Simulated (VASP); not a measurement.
# CrPbO3: structure and properties in VASP, part 2 of 7

How well does r2SCAN reproduce what experiment finds for CrPbO3? The cell is relaxed first, and properties follow on it. Left out of this account: 1 further run (core levels: core levels are not valid at this level). The start is a computed cell from the Materials Project.

VASP 6.6.1, plane waves and PAW; the level of theory is named at each step.

Still holding for the runs below: The k-mesh is coarse for a metal. Oxides and halides of Cr are often magnetic insulators, and a metal at this level, without U or exact exchange, may be an artefact.

So far, largest spin moment in the PAW sphere (μB): step 2 (magnetic order: ferromagnetic) 2.25.

**3. Magnetic order: antiferromagnetic, q = (0, 0, 1/2)**

This step: r2SCAN, spin-polarised from an antiferromagnetic start; plane waves and PAW (Cr_pv, Pb_d, O) (VASP 6.6.1).

System of this step: CrPbO3. It takes space group Pm-3m (No. 221, cubic). Conventional cell: a = 3.917 Å, b = 3.917 Å, c = 3.917 Å, α = 90.00°, β = 90.00°, γ = 90.00°. Cr has 6 O at 1.96 Å nearest. Nearest to Pb lie 12 O at 2.77 Å. Nearest to O lie 2 Cr at 1.96 Å and 4 Pb at 2.77 Å. Nearest to O lie 2 Cr at 1.96 Å and 4 Pb at 2.77 Å. Farther neighbours and most contacts between anions are not listed.

Next, a pattern with opposite moments, which needs a doubled cell; q is given in the reciprocal vectors of the primitive cell.

INCAR

```
SYSTEM = CrPbO3
PREC = Accurate
ENCUT = 520
EDIFF = 1E-06
NELM = 100
ISMEAR = 0
SIGMA = 0.05
LREAL = .FALSE.
ALGO = Normal
METAGGA = R2SCAN
LASPH = .TRUE.
NBANDS = 59
ISPIN = 2
MAGMOM = 3 -3 0 0 0 0 0 0 0 0
LMAXMIX = 4
LORBIT = 11
LWAVE = .FALSE.
LCHARG = .FALSE.
KPAR = 8
ISIF = 2
```

POSCAR

```
CrPbO3
1.0
    3.9170570000      0.0000000000      0.0000000000
    0.0000000000      3.9170570000      0.0000000000
    0.0000000000      0.0000000000      7.8341140000
Cr Pb O
2 2 6
Direct
    0.0000000000      0.0000000000      0.0000000000
    0.0000000000      0.0000000000      0.5000000000
    0.5000000000      0.5000000000      0.2500000000
    0.5000000000      0.5000000000      0.7500000000
    0.0000000000      0.0000000000      0.2500000000
    0.0000000000      0.0000000000      0.7500000000
    0.0000000000      0.5000000000      0.0000000000
    0.0000000000      0.5000000000      0.5000000000
    0.5000000000      0.0000000000      0.0000000000
    0.5000000000      0.0000000000      0.5000000000
```

KPOINTS

```
Automatic mesh
0
Gamma
6 6 3
0 0 0
```

PAW data sets: Cr_pv, Pb_d and O (PBE family, release 64).

On the command line:

```bash
$ mpirun -np 8 vasp_std
```

The program printed:

```text
[banner, memory and clock lines left out]
running    8 mpi-ranks, on    1 nodes
 distrk:  each k-point on    1 cores,    8 groups
 distr:  one band on    1 cores,    1 groups

 POSCAR found type information on POSCAR CrPbO
 POSCAR found :  3 types and      10 ions
 [... a notice as in an earlier step ...]

 [... a notice as in an earlier step ...]

 LDA part: xc-table for (None), standard interpolation
 POSCAR, INCAR and KPOINTS ok, starting setup
 FFT: planning ... GRIDC
 FFT: planning ... GRID_SOFT
 FFT: planning ... GRID
 WAVECAR not read
 entering main loop
       N       E                     dE             d eps       ncg     rms          rms(c)
DAV:   1     0.115763167919E+04    0.11576E+04   -0.44865E+04  4728   0.186E+03
DAV:   2    -0.190348767071E+02   -0.11767E+04   -0.10967E+04  5011   0.551E+02
DAV:   3    -0.225811752108E+03   -0.20678E+03   -0.19408E+03  5614   0.235E+02
DAV:   4    -0.240430451078E+03   -0.14619E+02   -0.14364E+02  5904   0.648E+01
DAV:   5    -0.241004920550E+03   -0.57447E+00   -0.57259E+00  6023   0.135E+01    0.420E+01
DAV:   6    -0.209104431963E+03    0.31900E+02   -0.16240E+02  5718   0.795E+01    0.754E+02
DAV:   7    -0.212640308403E+03   -0.35359E+01   -0.16157E+01  5258   0.187E+01    0.101E+03
DAV:   8    -0.198546092623E+03    0.14094E+02   -0.18007E+01  5133   0.273E+01    0.352E+01
DAV:   9    -0.196811397931E+03    0.17347E+01   -0.15247E+01  5392   0.341E+01    0.215E+01
DAV:  10    -0.195854506096E+03    0.95689E+00   -0.18295E+00  5136   0.102E+01    0.188E+01
DAV:  11    -0.195704345156E+03    0.15016E+00   -0.11289E+00  5968   0.684E+00    0.208E+01
DAV:  12    -0.195745566712E+03   -0.41222E-01   -0.20982E-01  5363   0.334E+00    0.200E+01
DAV:  13    -0.195741797094E+03    0.37696E-02   -0.34384E-02  6160   0.128E+00    0.203E+01
DAV:  14    -0.195751913775E+03   -0.10117E-01   -0.93191E-03  6348   0.574E-01    0.207E+01
DAV:  15    -0.195754135551E+03   -0.22218E-02   -0.49481E-04  5942   0.118E-01    0.209E+01
DAV:  16    -0.195765260443E+03   -0.11125E-01   -0.62891E-03  5733   0.710E-01    0.231E+01
DAV:  17    -0.195767901339E+03   -0.26409E-02   -0.93535E-04  5978   0.171E-01    0.238E+01
DAV:  18    -0.195783970920E+03   -0.16070E-01   -0.94943E-03  5926   0.852E-01    0.294E+01
DAV:  19    -0.195792672539E+03   -0.87016E-02   -0.24063E-03  5695   0.337E-01    0.327E+01
DAV:  20    -0.195788817129E+03    0.38554E-02   -0.17138E-03  5705   0.271E-01    0.355E+01
DAV:  21    -0.195797024267E+03   -0.82071E-02   -0.13499E-03  5288   0.164E-01    0.342E+01
DAV:  22    -0.195796347200E+03    0.67707E-03   -0.16498E-03  6486   0.267E-01    0.307E+01
DAV:  23    -0.195781836577E+03    0.14511E-01   -0.52944E-03  6065   0.288E-01    0.169E+01
DAV:  24    -0.195776656119E+03    0.51805E-02   -0.12319E-03  6961   0.270E-01    0.898E+00
DAV:  25    -0.195777525676E+03   -0.86956E-03   -0.58544E-04  6031   0.165E-01    0.510E+00
DAV:  26    -0.195778310511E+03   -0.78483E-03   -0.58585E-04  5884   0.200E-01    0.113E+00
DAV:  27    -0.195778175101E+03    0.13541E-03   -0.23360E-04  6303   0.107E-01    0.146E+00
DAV:  28    -0.195778198047E+03   -0.22946E-04   -0.29766E-05  5887   0.349E-02    0.128E+00
DAV:  29    -0.195778215514E+03   -0.17467E-04   -0.68074E-06  5616   0.181E-02    0.721E-01
DAV:  30    -0.195778226352E+03   -0.10837E-04   -0.36360E-06  4512   0.133E-02    0.199E-01
DAV:  31    -0.195778224250E+03    0.21023E-05   -0.98309E-07  3901   0.636E-03    0.334E-02
DAV:  32    -0.195778220878E+03    0.33721E-05   -0.20941E-07  2584   0.340E-03    0.231E-02
DAV:  33    -0.195778220272E+03    0.60539E-06   -0.60339E-08  2498   0.209E-03
   1 F= -.19577822E+03 E0= -.19577612E+03  d E =-.420835E-02  mag=    -0.0000
```

Elapsed: 6.5 min, on 8 MPI ranks of Intel Xeon Platinum 8259CL at 2.50GHz (Skylake/Cascade Lake), shared host; peak memory 3.3 GiB.

Parts of OUTCAR (step 3):

```text
  LATTYP: Found a simple tetragonal cell.
 ALAT       =     3.9170570000
 C/A-ratio  =     2.0000000000

 Subroutine GETGRP returns: Found 16 space group operations
 (whereof 16 operations were pure point group operations)

The static configuration has the point symmetry D_4h.

 Found     20 irreducible k-points:

   k-points           NKPTS =     20   k-points in BZ     NKDIM =     20   number of bands    NBANDS=     59

   dimension x,y,z NGX =    30 NGY =   30 NGZ =   60
   dimension x,y,z NGXF=    60 NGYF=   60 NGZF=  120

   ENCUT  =  520.0 eV  38.22 Ry    6.18 a.u.   7.28  7.28 14.57*2*pi/ulx,y,z

   NELECT =      88.0000    total number of electrons

 E-fermi :   6.2148

 spin component 1
 k-point     1 :       0.0000    0.0000    0.0000
  band No.  band energies     occupation
    ...
     41       4.7159      1.00000
     42       4.7159      1.00000
     43       5.2093      1.00000
     44       5.2094      1.00000
     45       5.8760      1.00000
     46       6.5932      0.00000
     47       7.0535      0.00000
     48       7.7138      0.00000
     49       7.7323      0.00000
     50       8.4431      0.00000
    ...

 k-point     2 :       0.1667    0.0000    0.0000
  band No.  band energies     occupation
    ...
     41       4.6058      1.00000
     42       5.2313      1.00000
     43       5.2692      1.00000
     44       5.3589      1.00000
     45       5.9962      1.00000
     46       6.5968      0.00000
     47       7.4458      0.00000
     48       8.1194      0.00000
     49       8.1334      0.00000
     50       8.6909      0.00000
    ...

 k-point     3 :       0.3333    0.0000    0.0000
  band No.  band energies     occupation
    ...
     40       4.7182      1.00000
     41       5.1396      1.00000
     42       5.2470      1.00000
     43       5.2849      1.00000
     44       6.0366      1.00000
     45       6.4490      0.00000
     46       6.5978      0.00000
     47       7.5369      0.00000
     48       8.7009      0.00000
     49       8.7521      0.00000
    ...

 k-point     4 :       0.5000    0.0000    0.0000
  band No.  band energies     occupation
    ...
     39       4.7361      1.00000
     40       4.7820      1.00000
     41       5.3180      1.00000
     42       5.5028      1.00000
     43       5.9274      1.00000
     44       6.3006      0.00762
     45       6.5979      0.00000
     46       6.6404      0.00000
     47       7.5489      0.00000
     48       8.7067      0.00000
    ...

  Total       -7.5505328     -7.5505328     -5.6546356     -0.0000000     -0.0000000     -0.0000000
  in kB     -100.6418269   -100.6418269    -75.3712185     -0.0000000     -0.0000000     -0.0000000
  external PRESSURE =     -92.2182908 kB  Pullay stress =       0.0000000 kB

  energy-cutoff  :      520.00
  volume of cell :      120.20
      direct lattice vectors                 reciprocal lattice vectors
     3.917057000  0.000000000  0.000000000     0.255293706  0.000000000  0.000000000
     0.000000000  3.917057000  0.000000000     0.000000000  0.255293706  0.000000000
     0.000000000  0.000000000  7.834114000     0.000000000  0.000000000  0.127646853

 POSITION                                       TOTAL-FORCE (eV/Angst)
 -----------------------------------------------------------------------------------
      0.00000      0.00000      0.00000        -0.000000     -0.000000     -0.000000
      0.00000      0.00000      3.91706        -0.000000     -0.000000     -0.000000
      1.95853      1.95853      1.95853         0.000000      0.000000      0.000000
      1.95853      1.95853      5.87559         0.000000      0.000000      0.000000
      0.00000      0.00000      1.95853         0.000000      0.000000      0.000000
      0.00000      0.00000      5.87559         0.000000      0.000000      0.000000
      0.00000      1.95853      0.00000         0.000000     -0.000000      0.000000
      0.00000      1.95853      3.91706         0.000000     -0.000000      0.000000
      1.95853      0.00000      0.00000         0.000000      0.000000      0.000000
      1.95853      0.00000      3.91706         0.000000      0.000000      0.000000
 -----------------------------------------------------------------------------------
    total drift:                                0.000000      0.000000      0.000000

  FREE ENERGIE OF THE ION-ELECTRON SYSTEM (eV)
  ---------------------------------------------------
  free  energy   TOTEN  =      -195.7782202722 eV

  energy  without entropy=     -195.7740119173  energy(sigma->0) =     -195.77611609

 total charge
# of ion       s       p       d       tot
------------------------------------------
    1        0.512   6.376   3.899  10.787
    2        0.512   6.376   3.899  10.787
    3        1.509   0.328   9.860  11.697
    4        1.509   0.328   9.860  11.697
    5        1.573   3.443   0.000   5.016
    6        1.573   3.443   0.000   5.016
    7        1.574   3.437   0.000   5.011
    8        1.574   3.437   0.000   5.011
    9        1.574   3.437   0.000   5.011
   10        1.574   3.437   0.000   5.011
--------------------------------------------------
tot         13.484  34.044  27.518  75.046

 magnetization (x)
# of ion       s       p       d       tot
------------------------------------------
    1        0.063   0.019   2.098   2.180
    2       -0.063  -0.019  -2.098  -2.180
    3        0.000   0.000   0.000   0.000
    4        0.000   0.000   0.000   0.000
    5        0.000   0.000   0.000   0.000
    6        0.000   0.000   0.000   0.000
    7       -0.002  -0.070   0.000  -0.072
    8        0.002   0.070   0.000   0.072
    9       -0.002  -0.070   0.000  -0.072
   10        0.002   0.070   0.000   0.072
--------------------------------------------------
tot          0.000   0.000   0.000   0.000

[... 6 further parts left out ...]
```

At this level the cell is under a tension of 9.2 GPa, so at these settings it is away from equilibrium.

This step gave:

| Property | Result |
| --- | --- |
| electronic steps | 33 |
| electrons | 88 |
| bands | 59 |
| symmetry operations | 16 |
| free energy (TOTEN) | -195.7782 eV |
| energy at zero smearing | -195.7761 eV |
| Fermi energy | 6.215 eV |
| pressure | -9.222 GPa |

Spin moment in the PAW sphere by atom:

```csv
atom,spin moment in the PAW sphere (μB)
Cr1,2.18
Cr2,-2.18
Pb3,0.00
Pb4,0.00
O5,0.00
O6,0.00
O7,-0.07
O8,0.07
O9,-0.07
O10,0.07
```

The energy lies +4.4 meV an atom from the first pattern. The run ends antiferromagnetic with a largest moment of 2.18 μB, and the mesh shows no gap.

(Part 2 of 7 ends here.)

[Lines on the potential files, build, host, timing and source positions are cut from VASP's logs without a mark.]

[Logs are printed without paths, hosts, clocks, repeated set-up lines and the standing remarks that a program may print on its own settings, such as how far it seeks lower states.]

[Hosts, paths, dates, database ids (printed as entryN), source tags and the programs' standing remarks are cut or masked in the printed files.]

[A measured line is paired with the nearest computed mode of its activity, which favours agreement.]

[In band tables of VASP the shares of atoms and orbitals are scaled to a sum of 1 inside the atoms' spheres.]
